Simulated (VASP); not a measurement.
# Mg16S15 (a cell with a defect) in VASP: single point with LDA

Aim: the single point of Mg16S15 (a cell with a defect) with LDA.

Program: VASP 6.6.1. These are calculated values, not measurements. Logs are shortened: lines on timing, memory, paths and dates and some standing lists are left out, and cuts for length are marked.

### Step 1. The cell of the first run

The cell holds a defect, 31 atoms: a = 9.687 Å, b = 9.687 Å, c = 9.687 Å, α = 109.47°, β = 109.47°, γ = 109.47°.

### Step 2. Single point, LDA

The input, INCAR:

```
SYSTEM = Mg16S15
  ALGO = Normal
  EDIFF = 1E-6
  ENCUT = 520
  ISIF = 2
  ISMEAR = 0
  LASPH = .TRUE.
  LCHARG = .TRUE.
  LELF = .TRUE.
  LREAL = Auto
  LVHAR = .TRUE.
  LWAVE = .FALSE.
  NBANDS = 82
  NELECT = 120.0
  NELM = 100
  PREC = Accurate
  SIGMA = 0.01
```

The input, KPOINTS:

```
k-points
0
G
  3 3 3
  0 0 0
```

The input, POSCAR:

```
Mg16S15
1.0
   -5.5929389314      5.5929389314     -5.5929389314
    5.5929389314      5.5929389314      5.5929389314
    5.5929389314     -5.5929389314     -5.5929389314
Mg S
16 15
Direct
   -0.0012778339     -0.0012295289      0.0038442417
   -0.0015725910      0.2540132484      0.7484003608
    0.0015009757      0.5002576080      0.5052910356
    0.0011820186      0.7553385434      0.2499926451
    0.2540154607     -0.0009931718      0.7488620311
    0.2447513145      0.2447698214      0.4958787835
    0.1926752838      0.4995872630      0.2494861618
    0.2448057101      0.7463160589     -0.0052348814
    0.4997226824      0.0008742924      0.5049116425
    0.5003440669      0.1938094285      0.2503400024
    0.4997029776      0.5001776434     -0.0571525669
    0.5000312348      0.7553143603      0.7508435774
    0.7551536147      0.0012640214      0.2496830467
    0.7457118699      0.2448224312     -0.0053944569
    0.7552144705      0.5000059275      0.7513112009
    0.8069870960      0.8070996409      0.5568493374
   -0.0000049669      0.0000897208      0.2498518822
   -0.0036157543      0.2441180975     -0.0061348064
    0.0000249796      0.5002283070      0.7499878240
    0.0031860013      0.7476875840      0.4975668998
    0.2447356057     -0.0024922869     -0.0052572797
    0.2441914206      0.2444992917      0.7467814222
    0.2525945031      0.4999729439      0.5052922275
    0.2522334098      0.7552745000      0.2496991468
    0.4998210458      0.0000498210      0.7498237758
    0.5000051478      0.2523912435      0.5056783686
    0.4998802953      0.7557846670      0.0021130892
    0.7472467141      0.0029363336      0.4970679158
    0.7557673962      0.2527946328      0.2500630026
    0.7553149989      0.5001431850      0.0026025895
    0.7475238711      0.7474335570      0.7528742085
```

Potentials or basis: VASP PAW LDA potentials, release 64 (Mg, S).

Run with:

```
$ cat potpaw_LDA.64/Mg/POTCAR potpaw_LDA.64/S/POTCAR > POTCAR
$ mpirun -np 1 vasp_std > vasp.out
```

OUTCAR:

```text
SYSTEM = Mg16S15
   EDIFF = 1E-6
   ENCUT = 520
   ISIF = 2
   ISMEAR = 0
   LASPH = .TRUE.
   LREAL = Auto
   NELECT = 120.0
   NELM = 100
   PREC = Accurate

 ion  position               nearest neighbor table
   1  0.999  0.999  0.004-  17 2.37  21 2.42  18 2.42  31 2.43  16 3.55
   2  0.998  0.254  0.748-  19 2.37  18 2.42  22 2.42  28 2.43  16 3.55
   3  0.002  0.500  0.505-  19 2.38  20 2.42  29 2.42  23 2.43   7 3.55
   4  0.001  0.755  0.250-  17 2.38  20 2.42  30 2.42  24 2.43   7 3.56
   5  0.254  0.999  0.749-  25 2.37  22 2.42  21 2.42  20 2.43  16 3.55
   6  0.245  0.245  0.496-  17 2.37  23 2.42  26 2.42  22 2.43  11 3.55
   7  0.193  0.500  0.249-  18 2.35  24 2.35  23 2.35  14 3.55   3 3.55   4 3.56
   8  0.245  0.746  0.995-  19 2.38  24 2.42  27 2.42  21 2.43  10 3.56
   9  0.500  0.001  0.505-  25 2.37  24 2.42  28 2.42  26 2.43  10 3.56
  10  0.500  0.194  0.250-  26 2.35  29 2.35  21 2.35  13 3.56   9 3.56   8 3.56
  11  0.500  0.500  0.943-  27 2.35  22 2.35  30 2.35   6 3.55  12 3.55  15 3.55
  12  0.500  0.755  0.751-  25 2.37  23 2.42  31 2.42  27 2.43  11 3.55
  13  0.755  0.001  0.250-  17 2.38  27 2.42  28 2.42  29 2.43  10 3.56
  14  0.746  0.245  0.995-  25 2.37  30 2.42  29 2.42  18 2.43   7 3.55
  15  0.755  0.500  0.751-  19 2.38  31 2.42  26 2.42  30 2.43  11 3.55
  16  0.807  0.807  0.557-  20 2.35  28 2.35  31 2.35   2 3.55   5 3.55   1 3.55
  17  1.000  0.000  0.250-   1 2.37   6 2.37  13 2.38   4 2.38
  18  0.996  0.244  0.994-   7 2.35   2 2.42   1 2.42  14 2.43
  19  0.000  0.500  0.750-   2 2.37  15 2.38   3 2.38   8 2.38
  20  0.003  0.748  0.498-  16 2.35   3 2.42   4 2.42   5 2.43
  21  0.245  0.998  0.995-  10 2.35   1 2.42   5 2.42   8 2.43
  22  0.244  0.244  0.747-  11 2.35   5 2.42   2 2.42   6 2.43
  23  0.253  0.500  0.505-   7 2.35   6 2.42  12 2.42   3 2.43
  24  0.252  0.755  0.250-   7 2.35   9 2.42   8 2.42   4 2.43
  25  0.500  0.000  0.750-   5 2.37  12 2.37  14 2.37   9 2.37
  26  0.500  0.252  0.506-  10 2.35   6 2.42  15 2.42   9 2.43
  27  0.500  0.756  0.002-  11 2.35  13 2.42   8 2.42  12 2.43
  28  0.747  0.003  0.497-  16 2.35   9 2.42  13 2.42   2 2.43
  29  0.756  0.253  0.250-  10 2.35  14 2.42   3 2.42  13 2.43
  30  0.755  0.500  0.003-  11 2.35  14 2.42   4 2.42  15 2.43
  31  0.748  0.747  0.753-  16 2.35  12 2.42  15 2.42   1 2.43

  LATTYP: Found a body centered cubic cell.
 ALAT       =    11.1858778628

  Lattice vectors:

 A1 = (  -5.5929389314,   5.5929389314,  -5.5929389314)
 A2 = (   5.5929389314,   5.5929389314,   5.5929389314)
 A3 = (   5.5929389314,  -5.5929389314,  -5.5929389314)

Analysis of symmetry for initial positions (statically):
=====================================================================
 Subroutine PRICEL returns:
 Original cell was already a primitive cell.

 Routine SETGRP: Setting up the symmetry group for a
 body centered cubic supercell.

 Subroutine GETGRP returns: Found  1 space group operations
 (whereof  1 operations were pure point group operations)
 out of a pool of 48 trial point group operations.

The static configuration has the point symmetry C_1 .

Analysis of symmetry for dynamics (positions and initial velocities):
=====================================================================
 Subroutine PRICEL returns:
 Original cell was already a primitive cell.

 Routine SETGRP: Setting up the symmetry group for a
 body centered cubic supercell.

 Subroutine GETGRP returns: Found  1 space group operations
 (whereof  1 operations were pure point group operations)
 out of a pool of 48 trial point group operations.

The dynamic configuration has the point symmetry C_1 .

 Subroutine INISYM returns: Found  1 space group operations
 (whereof  1 operations are pure point group operations),
 and found     1 'primitive' translations

----------------------------------------------------------------------------------------

                                     Primitive cell

  volume of cell :     699.8101

  direct lattice vectors                    reciprocal lattice vectors
    -5.592938931  5.592938931 -5.592938931     0.000000000  0.089398437 -0.089398437
     5.592938931  5.592938931  5.592938931     0.089398437  0.089398437  0.000000000
     5.592938931 -5.592938931 -5.592938931     0.089398437  0.000000000 -0.089398437

  length of vectors
     9.687254393  9.687254393  9.687254393     0.126428482  0.126428482  0.126428482

  position of ions in fractional coordinates (direct lattice)
     0.998722166  0.998770471  0.003844242
     0.998427409  0.254013248  0.748400361
     0.001500976  0.500257608  0.505291036
     0.001182019  0.755338543  0.249992645
     0.254015461  0.999006828  0.748862031
     0.244751315  0.244769821  0.495878783
[... 23 lines left out ...]
     0.755314999  0.500143185  0.002602590
     0.747523871  0.747433557  0.752874209

  ion indices of the primitive-cell ions
   primitive index   ion index
                 1           1
                 2           2
                 3           3
                 4           4
                 5           5
                 6           6
[... 23 lines left out ...]
                30          30
                31          31

----------------------------------------------------------------------------------------

 KPOINTS: k-points

Automatic generation of k-mesh.
 Grid dimensions read from file:
 generate k-points for:    3    3    3

 Generating k-lattice:

  Cartesian coordinates                     Fractional coordinates (reciprocal lattice)
     0.000000000  0.029799479 -0.029799479     0.333333333  0.000000000  0.000000000
     0.029799479  0.029799479  0.000000000     0.000000000  0.333333333  0.000000000
     0.029799479  0.000000000 -0.029799479     0.000000000  0.000000000  0.333333333

  Length of vectors
     0.042142827  0.042142827  0.042142827

  Shift w.r.t. Gamma in fractional coordinates (k-lattice)
     0.000000000  0.000000000  0.000000000

 Subroutine IBZKPT returns following result:
 ===========================================

 Found     14 irreducible k-points:

 Following reciprocal coordinates:
            Coordinates               Weight
  0.000000  0.000000  0.000000      1.000000
  0.333333  0.000000  0.000000      2.000000
  0.000000  0.333333  0.000000      2.000000
  0.000000  0.000000  0.333333      2.000000
  0.333333  0.000000 -0.333333      2.000000
  0.333333 -0.333333  0.000000      2.000000
  0.000000  0.333333 -0.333333      2.000000
  0.333333  0.333333  0.000000      2.000000
  0.000000  0.333333  0.333333      2.000000
  0.333333  0.000000  0.333333      2.000000
 -0.333333 -0.333333 -0.333333      2.000000
 -0.333333  0.333333  0.333333      2.000000
  0.333333 -0.333333  0.333333      2.000000
  0.333333  0.333333 -0.333333      2.000000
   k-points           NKPTS =     14   k-points in BZ     NKDIM =     14   number of bands    NBANDS=     82
   number of dos      NEDOS =    301   number of ions     NIONS =     31
   total plane-waves  NPLWV = 373248
   dimension x,y,z NGX =    72 NGY =   72 NGZ =   72
   dimension x,y,z NGXF=   144 NGYF=  144 NGZF=  144
   ions per type =              16  15
   NGX,Y,Z   is equivalent  to a cutoff of  12.36, 12.36, 12.36 a.u.
   NGXF,Y,Z  is equivalent  to a cutoff of  24.71, 24.71, 24.71 a.u.
 SYSTEM =  Mg16S15
   PREC   = accura    normal or accurate (medium, high low for compatibility)
   ISTART =      0    job   : 0-new  1-cont  2-samecut
   ICHARG =      2    charge: 1-file 2-atom 10-const
   ISPIN  =      1    spin polarized calculation?
   LNONCOLLINEAR =      F non collinear calculations
   LSORBIT =      F    spin-orbit coupling
   LASPH  =      T    aspherical Exc in radial PAW
   ENCUT  =  520.0 eV  38.22 Ry    6.18 a.u.  18.01 18.01 18.01*2*pi/ulx,y,z
   NELM   =    100;   NELMIN=  2; NELMDL= -5     # of ELM steps
   EDIFF  = 0.1E-05   stopping-criterion for ELM
   LREAL  =      T    real-space projection
   EDIFFG = 0.1E-04   stopping-criterion for IOM
   NSW    =      0    number of steps for IOM
[... 5 lines left out ...]
   TEBEG  =    0.0;   TEEND  =   0.0 temperature during run
   PSTRESS=    0.0 pullay stress
   NELECT =     120.0000    total number of electrons
   NUPDOWN=      -1.0000    fix difference up-down
   EMIN   =  10.00;   EMAX   =-10.00  energy-range for DOS
   EFERMI =   0.00;   METHOD = LEGACY
   ISMEAR =     0;   SIGMA  =   0.01  broadening in eV -4-tet -1-fermi 0-gaus
   EFERMI_NEDOS =   21; number of points for ismear=-14 and -15
   IALGO  =     38    algorithm
   IMIX   =      4    mixing-type and parameters
     AMIX     =   0.40;   BMIX     =  1.00
     AMIX_MAG =   1.60;   BMIX_MAG =  1.00
  volume/ion in A,a.u.               =      22.57       152.34
  Fermi-wavevector in a.u.,A,eV,Ry     =   0.909512  1.718729 11.254907  0.827212
  Thomas-Fermi vector in A             =   2.033565
   LORBIT       =      0    0 simple, 1 ext, 2 COOP (PROOUT), +10 PAW based schemes
   GGA     = CA    functional components
   LHFCALC =     F    Hartree Fock is set to
   AEXX    =    0.0000 exact exchange contribution
   IVDW    =     0    specifies the selected vdW correction
   LEPSILON=     F    determine dielectric tensor
   LRPA    =     F    only Hartree local field effects (RPA)
 non-spin polarized calculation
 Gauss-broadening in eV      SIGMA  =   0.01
  energy-cutoff  :      520.00
  volume of cell :      699.81
 maximum number of plane-waves:     18893
   NGX = 37   NGY = 37   NGZ = 37

 number of electron     120.0000003 magnetization

 Free energy of the ion-electron system (eV)
  ---------------------------------------------------
  ext. energy  EPLUGINS =         0.00000000
  ---------------------------------------------------
  free energy    TOTEN  =      -147.46792241 eV

  energy without entropy =     -147.46792241  energy(sigma->0) =     -147.46792241

 E-fermi :   0.9113     XC(G=0):  -8.6082

 val. band max:        0.8353702901   @ k =   0.3333  -0.3333   0.0000
 cond. band min:       3.7073630131   @ k =   0.0000   0.0000   0.0000
 fundamental gap:      2.8719927230
 Fermi energy:         0.9113095690

 k-point     1 :       0.0000    0.0000    0.0000
  band No.  band energies     occupation
      1     -10.4305      2.00000
      2      -9.7630      2.00000
      3      -9.7626      2.00000
      4      -9.7626      2.00000
      5      -9.7583      2.00000
      6      -9.7582      2.00000
[... 1039 lines left out ...]
     71       6.2967      0.00000
     72       6.2980      0.00000
 [bands above 72 left out]

------------------------ aborting loop because EDIFF is reached ----------------------------------------

  FORCE on cell =-STRESS in cart. coord.  units (eV):
  Direction    XX          YY          ZZ          XY          YZ          ZX
  --------------------------------------------------------------------------------------
  -------------------------------------------------------------------------------------
  Total       -8.8227087     -8.8036102     -8.7882988      0.0016079      0.0047907      0.0054658
  in kB      -20.1991129    -20.1553881    -20.1203334      0.0036813      0.0109680      0.0125135
  external PRESSURE =     -20.1582782 kB  Pullay stress =       0.0000000 kB

 VOLUME and BASIS-vectors are now :
 -----------------------------------------------------------------------------
  energy-cutoff  :      520.00
  volume of cell :      699.81
      direct lattice vectors                 reciprocal lattice vectors
    -5.592938931  5.592938931 -5.592938931     0.000000000  0.089398437 -0.089398437
     5.592938931  5.592938931  5.592938931     0.089398437  0.089398437  0.000000000
     5.592938931 -5.592938931 -5.592938931     0.089398437  0.000000000 -0.089398437

 POSITION                                       TOTAL-FORCE (eV/Angst)
 -----------------------------------------------------------------------------------
      0.02177     11.15035     -0.02123        -0.006591      0.001811      0.007180
      0.02229      2.81907     -8.34922        -0.007680     -0.006082     -0.001945
      5.61558     -0.01976     -0.03655        -0.006120      0.003918      0.000890
      5.61614      2.83298      2.81976        -0.006698     -0.000935     -0.005413
      8.35503      2.81974     -0.02165         0.001866     -0.006492      0.007144
      2.77352     -0.03556     -2.77332         0.006585     -0.000053     -0.007224
[... 23 lines left out ...]
     -1.41260      7.00714     -1.44172        -0.012181      0.013571     -0.021229
      4.21027      4.15043     -4.21128         0.011098     -0.022171     -0.009143
 -----------------------------------------------------------------------------------
    total drift:                                0.000098     -0.002899     -0.005079

  FREE ENERGIE OF THE ION-ELECTRON SYSTEM (eV)
  ---------------------------------------------------
  free  energy   TOTEN  =      -147.4679224078 eV

  energy  without entropy=     -147.4679224078  energy(sigma->0) =     -147.46792241
```

Wall time 18 min (1 thread of Intel Xeon Platinum 8488C (Sapphire Rapids), shared host); peak memory 0.8 GiB.

What came out:

- Free energy: -147.4679 eV
- Largest force: 0.029 eV/Å

Forces on the atoms (eV/Å):
```
Mg  -0.007  0.002  0.007
Mg  -0.008 -0.006 -0.002
Mg  -0.006  0.004  0.001
Mg  -0.007 -0.001 -0.005
Mg   0.002 -0.006  0.007
Mg   0.007  0.000 -0.007
Mg   0.007 -0.005  0.007
Mg   0.006  0.007  0.001
Mg   0.000  0.009  0.008
Mg  -0.010 -0.010 -0.008
Mg  -0.008  0.005  0.005
Mg   0.000 -0.007 -0.008
Mg   0.008  0.000  0.007
Mg   0.001  0.007 -0.006
Mg   0.006 -0.007  0.001
Mg   0.005  0.005 -0.006
S    0.000 -0.004 -0.002
S   -0.021 -0.008  0.008
S    0.000  0.001  0.000
S   -0.022  0.011 -0.009
S   -0.012 -0.012  0.023
S   -0.010 -0.021  0.011
S    0.011 -0.011 -0.022
S    0.011  0.024  0.010
S   -0.002  0.001 -0.002
S    0.023 -0.007 -0.008
S    0.024  0.008  0.009
S    0.012  0.010  0.022
S   -0.010  0.021 -0.009
S   -0.012  0.014 -0.021
S    0.011 -0.022 -0.009
```

Levels at points of the mesh, in eV from the Fermi level:
| k point | band 56 | band 57 | band 58 | band 59 | band 60 | band 61 | band 62 | band 63 | band 64 | band 65 |
| --- | --- | --- | --- | --- | --- | --- | --- | --- | --- | --- |
| (0.00, 0.00, 0.00) | -0.28 | -0.28 | -0.09 | -0.09 | -0.08 | 2.80 | 2.99 | 3.97 | 3.98 | 4.96 |

Caveat: the cell carries a net charge on a neutralising background, which shifts energy and pressure; the cell is charged against a uniform background, so pressure and absolute levels hang on convention.
